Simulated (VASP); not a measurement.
**Sound and unsound inputs on YGe**

Which changes to a sound input spoil a run on YGe, which are harmless, and which give a warning? All runs use r2SCAN. Left out of this account: 1 further run (vcrelax: it ended just at its time limit, and its output was not read). The start is a computed cell from the Materials Project.

Method: r2SCAN; plane waves and PAW (Y_sv, Ge_d), in VASP 6.6.1.

### Step 1. Set-up

The structure is orthorhombic, space group Cmcm (No. 63). The conventional cell has a = 4.283 Å, b = 10.724 Å, c = 3.955 Å, α = 90.00°, β = 90.00°, γ = 90.00°. Y has 7 Ge at 2.97 to 3.21 Å nearest. Nearest to Ge lie 2 Ge at 2.68 Å and 7 Y at 2.97 to 3.21 Å. Farther neighbours are not listed.

### Step 2. Reference run

A single point gives energy, forces and stress at these settings. r2SCAN adds the kinetic-energy density, costs more than a GGA and is run with LASPH.

File INCAR:

```
SYSTEM = YGe
PREC = Accurate
ENCUT = 410
EDIFF = 1E-06
NELM = 100
ISMEAR = -1
SIGMA = 0.05
LREAL = .FALSE.
ALGO = Normal
METAGGA = R2SCAN
LASPH = .TRUE.
NBANDS = 31
LORBIT = 11
LWAVE = .FALSE.
LCHARG = .FALSE.
KPAR = 4
ISIF = 2
```

File POSCAR:

```
YGe
1.0
    2.1412800099     -5.3621999791      0.0000000000
    2.1412800099      5.3621999791      0.0000000000
    0.0000000000      0.0000000000      3.9545990300
Y Ge
2 2
Direct
    0.1386058500      0.8613941500      0.2500000000
    0.8613941500      0.1386058500      0.7500000000
    0.4156176900      0.5843823100      0.2500000000
    0.5843823100      0.4156176900      0.7500000000
```

File KPOINTS:

```
Automatic mesh
0
Gamma
5 5 5
0 0 0
```

The projector-augmented-wave data sets are Y_sv and Ge_d (PBE family, release 64).

Run with:

```console
> mpirun -np 4 vasp_std
```

The program printed:

```text
[banner, memory and clock lines left out]
running    4 mpi-ranks, on    1 nodes
 distrk:  each k-point on    1 cores,    4 groups
 distr:  one band on    1 cores,    1 groups

 POSCAR found type information on POSCAR Y Ge
 POSCAR found :  2 types and       4 ions
|                                                                             |
|               ----> ADVICE to this user running VASP <----                  |
|                                                                             |
|     You enforced a specific xc type in the INCAR file but a different       |
|     [... a line on the potential file left out ...]
|     I HOPE YOU KNOW WHAT YOU ARE DOING!                                     |
|                                                                             |

 LDA part: xc-table for (None), standard interpolation
 POSCAR, INCAR and KPOINTS ok, starting setup
 FFT: planning ... GRIDC
 FFT: planning ... GRID_SOFT
 FFT: planning ... GRID
 WAVECAR not read
 entering main loop
       N       E                     dE             d eps       ncg     rms          rms(c)
DAV:   1     0.373891204902E+03    0.37389E+03   -0.22387E+04  1912   0.308E+03
DAV:   2    -0.101792888275E+02   -0.38407E+03   -0.37212E+03  1681   0.749E+02
DAV:   3    -0.745436687725E+02   -0.64364E+02   -0.63421E+02  1988   0.184E+02
DAV:   4    -0.818460760874E+02   -0.73024E+01   -0.72365E+01  2861   0.506E+01
DAV:   5    -0.820437966314E+02   -0.19772E+00   -0.19754E+00  2202   0.901E+00    0.396E+01
DAV:   6    -0.723893294465E+02    0.96545E+01   -0.54797E+00  2527   0.138E+01    0.254E+01
DAV:   7    -0.723514650204E+02    0.37864E-01   -0.31199E+00  2574   0.110E+01    0.627E+00
DAV:   8    -0.722862955929E+02    0.65169E-01   -0.38100E-01  2485   0.151E+01    0.187E+00
DAV:   9    -0.722737144474E+02    0.12581E-01   -0.15030E-01  2608   0.322E+00    0.722E-01
DAV:  10    -0.722736121445E+02    0.10230E-03   -0.12257E-02  2413   0.132E+00    0.224E-01
DAV:  11    -0.722737219364E+02   -0.10979E-03   -0.54649E-04  2398   0.207E-01    0.896E-02
DAV:  12    -0.722737158344E+02    0.61020E-05   -0.35290E-05  2438   0.492E-02    0.263E-02
DAV:  13    -0.722737196733E+02   -0.38388E-05   -0.79304E-06  2063   0.193E-02    0.123E-02
DAV:  14    -0.722737195031E+02    0.17017E-06   -0.74867E-07  1383   0.759E-03
   1 F= -.72273720E+02 E0= -.72267353E+02  d E =-.127326E-01
```

The job ended after 2.3 min (4 MPI ranks of AMD EPYC 7R13 (Zen 3), shared host; peak memory 0.87 GiB).

Lines that name or quote the potential files are left out of all logs, and their timing lines are given in words.

From OUTCAR (step 2):

```text
ion  position               nearest neighbor table
   1  0.139  0.861  0.250-   3 2.97   4 2.97   4 2.97   4 2.97   4 2.97   3 3.21   3 3.21   2 3.57
                             2 3.57   2 3.77   2 3.77   2 3.77   2 3.77
   2  0.861  0.139  0.750-   4 2.97   3 2.97   3 2.97   3 2.97   3 2.97   4 3.21   4 3.21   1 3.57
                             1 3.57   1 3.77   1 3.77   1 3.77   1 3.77
   3  0.416  0.584  0.250-   4 2.68   4 2.68   1 2.97   2 2.97   2 2.97   2 2.97   2 2.97   1 3.21
                             1 3.21
   4  0.584  0.416  0.750-   3 2.68   3 2.68   2 2.97   1 2.97   1 2.97   1 2.97   1 2.97   2 3.21
                             2 3.21

  LATTYP: Found a base centered orthorhombic cell.
 ALAT       =     4.2825600198
 B/A-ratio  =     2.5042030721
 C/A-ratio  =     0.9234194061

 Subroutine GETGRP returns: Found  8 space group operations
 (whereof  4 operations were pure point group operations)

The static configuration has the point symmetry C_2h.
 The point group associated with its full space group is D_2h.

 Found     27 irreducible k-points:

   k-points           NKPTS =     27   k-points in BZ     NKDIM =     27   number of bands    NBANDS=     31

   dimension x,y,z NGX =    40 NGY =   40 NGZ =   28
   dimension x,y,z NGXF=    80 NGYF=   80 NGZF=   56

   ENCUT  =  410.0 eV  30.13 Ry    5.49 a.u.   9.53  9.53  6.53*2*pi/ulx,y,z

   NELECT =      50.0000    total number of electrons

 k-points in reciprocal lattice and weights: Automatic mesh
   0.00000000  0.00000000  0.00000000       0.008
   0.20000000  0.00000000  0.00000000       0.032
   0.40000000  0.00000000  0.00000000       0.032
   0.20000000  0.20000000  0.00000000       0.016
   0.40000000  0.20000000  0.00000000       0.032
  -0.40000000  0.20000000  0.00000000       0.032
  -0.20000000  0.20000000  0.00000000       0.016
   0.40000000  0.40000000  0.00000000       0.016
  -0.40000000  0.40000000  0.00000000       0.016
[...]
0.40000000  0.40000000  0.40000000       0.032
  -0.40000000  0.40000000  0.40000000       0.032

 average (electrostatic) potential at core
       1 -39.5683       2 -39.5683       3 -78.5596       4 -78.5596

 E-fermi :   5.1231

 k-point     1 :       0.0000    0.0000    0.0000
  band No.  band energies     occupation
    ...
     20      -2.1856      2.00000
     21       2.1398      2.00000
     22       3.0620      2.00000
     23       3.7893      2.00000
     24       4.2595      2.00000
     25       5.6262      0.00009
     26       5.7666      0.00001
     27       6.8236      0.00000
     28       7.9598      0.00000
     29       8.0955      0.00000
    ...

 k-point     2 :       0.2000    0.0000    0.0000
  band No.  band energies     occupation
    ...
     20      -1.9924      2.00000
     21       1.3335      2.00000
     22       3.1428      2.00000
     23       3.4499      2.00000
     24       3.7420      2.00000
     25       5.7109      0.00002
     26       6.2762      0.00000
     27       6.4787      0.00000
     28       6.7973      0.00000
     29       7.6547      0.00000
    ...

 k-point     3 :       0.4000    0.0000    0.0000
  band No.  band energies     occupation
    ...
     20      -1.6449      2.00000
     21       0.7212      2.00000
     22       2.2091      2.00000
     23       2.9422      2.00000
     24       3.1980      2.00000
     25       5.4937      0.00121
     26       6.4709      0.00000
     27       6.6194      0.00000
     28       7.3414      0.00000
     29       7.7589      0.00000
    ...

  Total       -0.1364097     -0.1992675      0.2586686      0.0000000     -0.0000000      0.0000000
  in kB       -2.4066160     -3.5155894      4.5635773      0.0000000     -0.0000000      0.0000000
  external PRESSURE =      -0.4528760 kB  Pullay stress =       0.0000000 kB

  energy-cutoff  :      410.00
  volume of cell :       90.81
      direct lattice vectors                 reciprocal lattice vectors
     2.141280010 -5.362199979  0.000000000     0.233505192 -0.093245310  0.000000000
     2.141280010  5.362199979  0.000000000     0.233505192  0.093245310  0.000000000
     0.000000000  0.000000000  3.954599030     0.000000000  0.000000000  0.252870137

 POSITION                                       TOTAL-FORCE (eV/Angst)
 -----------------------------------------------------------------------------------
      2.14128      3.87574      0.98865         0.000000      0.034962      0.000000
      2.14128     -3.87574      2.96595         0.000000     -0.034962      0.000000
      2.14128      0.90495      0.98865         0.000000      0.048505      0.000000
      2.14128     -0.90495      2.96595         0.000000     -0.048505     -0.000000
 -----------------------------------------------------------------------------------
    total drift:                               -0.000000     -0.000000     -0.000000

  FREE ENERGIE OF THE ION-ELECTRON SYSTEM (eV)
  ---------------------------------------------------
  free  energy   TOTEN  =       -72.2737195031 eV

  energy  without entropy=      -72.2609869477  energy(sigma->0) =      -72.26735323

 total charge
# of ion       s       p       d       f       tot
--------------------------------------------------
    1        2.165   6.356   0.990   0.027   9.538
    2        2.165   6.356   0.990   0.027   9.538
    3        1.113   1.313  10.002   0.000  12.428
    4        1.113   1.313  10.002   0.000  12.428
--------------------------------------------------
tot          6.555  15.338  21.984   0.054  43.931

[... 3 further parts left out ...]
```

The k-mesh is coarse for a metal. The PAW data sets were made with PBE, which is usual practice but a small mismatch for other functionals.

This step gave:

```yaml
electronic_steps: 14
electrons: 50
bands: 31
irreducible_k_points: 27
symmetry_operations: 8
free_energy_toten: -72.2737 eV
energy_at_zero_smearing: -72.2674 eV
fermi_energy: 5.123 eV
pressure: -0.04529 GPa
metallic: yes
```

The pressure is -0.05 GPa and the largest force 0.049 eV/Å, so the cell is not at a minimum at these settings.

### Step 3. A single point (r2SCAN), changed input

A single point gives energy, forces and stress at these settings. Some settings are moved from the usual, to see what they do.

INCAR: that of step 2 with these lines changed.

```diff
@@ -6,3 +6,3 @@
 ISMEAR = -1
-SIGMA = 0.05
+SIGMA = 0.005
 LREAL = .FALSE.
```

POSCAR is that of step 2.

File KPOINTS:

```
Automatic mesh
0
Gamma
6 6 6
0 0 0
```

Run with:

```console
> mpirun -np 4 vasp_std
```

The program printed:

```text
[banner, memory and clock lines left out]
running    4 mpi-ranks, on    1 nodes
 distrk:  each k-point on    1 cores,    4 groups
 distr:  one band on    1 cores,    1 groups

 POSCAR found type information on POSCAR Y Ge
 POSCAR found :  2 types and       4 ions
 [... a notice as in an earlier step ...]

 LDA part: xc-table for (None), standard interpolation
 POSCAR, INCAR and KPOINTS ok, starting setup
 FFT: planning ... GRIDC
 FFT: planning ... GRID_SOFT
 FFT: planning ... GRID
 WAVECAR not read
 entering main loop
       N       E                     dE             d eps       ncg     rms          rms(c)
DAV:   1     0.361169543993E+03    0.36117E+03   -0.22447E+04  3819   0.306E+03
DAV:   2    -0.123227808557E+02   -0.37349E+03   -0.36221E+03  3266   0.739E+02
DAV:   3    -0.746573033598E+02   -0.62335E+02   -0.61425E+02  3873   0.181E+02
DAV:   4    -0.818246290624E+02   -0.71673E+01   -0.71173E+01  5506   0.499E+01
DAV:   5    -0.820153476654E+02   -0.19072E+00   -0.19043E+00  4302   0.885E+00    0.396E+01
DAV:   6    -0.723700555586E+02    0.96453E+01   -0.54478E+00  4908   0.138E+01    0.252E+01
DAV:   7    -0.723276302806E+02    0.42425E-01   -0.30992E+00  4925   0.111E+01    0.631E+00
DAV:   8    -0.722625003824E+02    0.65130E-01   -0.37981E-01  4707   0.146E+01    0.202E+00
DAV:   9    -0.722480626500E+02    0.14438E-01   -0.16117E-01  4982   0.350E+00    0.780E-01
DAV:  10    -0.722479547461E+02    0.10790E-03   -0.14207E-02  4628   0.140E+00    0.255E-01
DAV:  11    -0.722480787482E+02   -0.12400E-03   -0.64618E-04  4723   0.222E-01    0.692E-02
DAV:  12    -0.722480732855E+02    0.54627E-05   -0.45834E-05  4823   0.627E-02    0.181E-02
DAV:  13    -0.722480769193E+02   -0.36338E-05   -0.13147E-05  4038   0.253E-02    0.191E-02
DAV:  14    -0.722480765470E+02    0.37230E-06   -0.18747E-06  3000   0.122E-02
   1 F= -.72248077E+02 E0= -.72247859E+02  d E =-.434273E-03
```

The job ended after 4.2 min (4 MPI ranks; peak memory 1 GiB).

From OUTCAR (step 3):

```text
 Found     52 irreducible k-points:

   k-points           NKPTS =     52   k-points in BZ     NKDIM =     52   number of bands    NBANDS=     31

   NELECT =      50.0000    total number of electrons

 E-fermi :   5.2130

 k-point     1 :       0.0000    0.0000    0.0000
  band No.  band energies     occupation
    ...
     20      -2.1892      2.00000
     21       2.1396      2.00000
     22       3.0606      2.00000
     23       3.7884      2.00000
     24       4.2588      2.00000
     25       5.6241      0.00000
     26       5.7679      0.00000
     27       6.8249      0.00000
     28       7.9631      0.00000
     29       8.0951      0.00000
    ...

 k-point     2 :       0.1667    0.0000    0.0000
  band No.  band energies     occupation
    ...
     20      -2.0506      2.00000
     21       1.4965      2.00000
     22       3.1857      2.00000
     23       3.5422      2.00000
     24       3.9006      2.00000
     25       5.6409      0.00000
     26       6.2543      0.00000
     27       6.4399      0.00000
     28       6.8371      0.00000
     29       7.8874      0.00000
    ...

  Total       -0.3176285     -0.1181405      0.3509754      0.0000000      0.0000000      0.0000000
  in kB       -5.6037805     -2.0843017      6.1921060      0.0000000      0.0000000      0.0000000
  external PRESSURE =      -0.4986587 kB  Pullay stress =       0.0000000 kB

 POSITION                                       TOTAL-FORCE (eV/Angst)
 -----------------------------------------------------------------------------------
      2.14128      3.87574      0.98865         0.000000      0.048160      0.000000
      2.14128     -3.87574      2.96595         0.000000     -0.048160      0.000000
      2.14128      0.90495      0.98865         0.000000      0.077205     -0.000000
      2.14128     -0.90495      2.96595         0.000000     -0.077205      0.000000
 -----------------------------------------------------------------------------------
    total drift:                               -0.000000     -0.000000     -0.000000

  FREE ENERGIE OF THE ION-ELECTRON SYSTEM (eV)
  ---------------------------------------------------
  free  energy   TOTEN  =       -72.2480765470 eV

  energy  without entropy=      -72.2476422738  energy(sigma->0) =      -72.24785941

 total charge
# of ion       s       p       d       f       tot
--------------------------------------------------
    1        2.165   6.354   0.993   0.027   9.539
    2        2.165   6.354   0.993   0.027   9.539
    3        1.113   1.312  10.002   0.000  12.427
    4        1.113   1.312  10.002   0.000  12.427
--------------------------------------------------
tot          6.557  15.331  21.990   0.054  43.931

[... 7 parts as in an earlier step ...]

[... 6 further parts left out ...]
```

The mesh holds 52 irreducible points against 27.

Numbers from this step:

```yaml
irreducible_k_points: 52
free_energy_toten: -72.2481 eV
energy_at_zero_smearing: -72.2479 eV
fermi_energy: 5.213 eV
pressure: -0.04987 GPa
```

Force by atom:

```
atom  x (eV/Å)  y (eV/Å)  z (eV/Å)    size
  Y1    0.0000    0.0482    0.0000  0.0482
  Y2    0.0000   -0.0482    0.0000  0.0482
 Ge3    0.0000    0.0772    0.0000  0.0772
 Ge4    0.0000   -0.0772    0.0000  0.0772
```

Against the reference run the energy at zero smearing moves by +4.87 meV an atom and the pressure by -0.00 GPa.

### Step 4. Self-consistent run (r2SCAN), changed input

This step: r2SCAN, spin-polarised from a ferromagnetic start; plane waves and PAW (Y_sv, Ge_d) (VASP 6.6.1).

This run is made with a changed input; what comes of it follows.

INCAR: that of step 3 with these lines changed.

```diff
@@ -4,5 +4,5 @@
 EDIFF = 1E-06
-NELM = 100
+NELM = 66
 ISMEAR = -1
-SIGMA = 0.005
+SIGMA = 0.05
 LREAL = .FALSE.
@@ -17 +17,3 @@
 ISIF = 2
+ISPIN = 2
+MAGMOM = 1.0 1.0 1.0
```

POSCAR is that of step 3.

File KPOINTS:

```
Automatic mesh
0
Gamma
5 5 5
0 0 0
```

Run with:

```console
> mpirun -np 4 vasp_std
```

The program printed:

```text
running    4 mpi-ranks, on    1 nodes
[...]
-----------------------------------------------------------------------------
|                                                                             |
|     EEEEEEE  RRRRRR   RRRRRR   OOOOOOO  RRRRRR      ###     ###     ###     |
|     E        R     R  R     R  O     O  R     R     ###     ###     ###     |
|     E        R     R  R     R  O     O  R     R     ###     ###     ###     |
|     EEEEE    RRRRRR   RRRRRR   O     O  RRRRRR       #       #       #      |
|     E        R   R    R   R    O     O  R   R                               |
|     E        R    R   R    R   O     O  R    R      ###     ###     ###     |
|     EEEEEEE  R     R  R     R  OOOOOOO  R     R     ###     ###     ###     |
|                                                                             |
|     ERROR: You have set 3 value(s) for MAGMOM; however for                  |
|     spin-polarized calculations (ISPIN=2), MAGMOM has to be a list of       |
|     NIONS values. NIONS=4 in your calculation.                              |
|                                                                             |
|       ---->  I REFUSE TO CONTINUE WITH THIS SICK JOB ... BYE!!! <----       |
|                                                                             |
 -----------------------------------------------------------------------------

1
1
1
1
```

Elapsed: 4.2 s, on 4 MPI ranks.

VASP stopped before it finished a first electronic cycle.

VASP's message: “ERROR: You have set 3 value(s) for MAGMOM; however for spin-polarized calculations (ISPIN=2), MAGMOM has to be a list of”. No number of this run is used.

The fault in the input: wrong count of starting moments (ISPIN = 2 and MAGMOM = "1.0 1.0 1.0"). MAGMOM needs one number an atom.

(Part 1 of 3 ends here.)

[Lines on the potential files, build, host, timing and source positions are cut from VASP's logs without a mark.]

[Logs are printed without paths, hosts, clocks, repeated set-up lines and the standing remarks that a program may print on its own settings, such as how far it seeks lower states.]

[Hosts, paths, dates, database ids (printed as entryN), source tags and the programs' standing remarks are cut or masked in the printed files.]

[A measured line is paired with the nearest computed mode of its activity, which favours agreement.]

[In band tables of VASP the shares of atoms and orbitals are scaled to a sum of 1 inside the atoms' spheres.]
